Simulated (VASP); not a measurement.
```yaml
crystal:
  lattice:
    - [0.00000, 2.25498, 2.25498]
    - [2.25498, 0.00000, 2.25498]
    - [2.25498, 2.25498, 0.00000]
  atoms:
    - { symbol: Ta, position: [0.00000, 0.00000, 0.00000] }
    - { symbol: C, position: [0.50000, 0.50000, 0.50000] }
```

Level of theory: rev-vdW-DF2, VASP's PBE PAW potentials (set 64) (plane waves; VASP). Run with 520 eV cut-off, 14×14×14 Γ-centred mesh, first-order Methfessel-Paxton smearing of 0.10 eV, potentials Ta_pv C.

Give the stress tensor in GPa (positive for a compressed cell).

```
-9.17   0.00   0.00
 0.00  -9.17   0.00
 0.00   0.00  -9.17
```
The pressure is its mean diagonal, -9.17 GPa.

The compound is TaC in the rock salt structure. This cell is one point of a volume scan, at 1.03 of the reference volume. The electron count is odd and the run is not spin-polarised, which forces a metal.
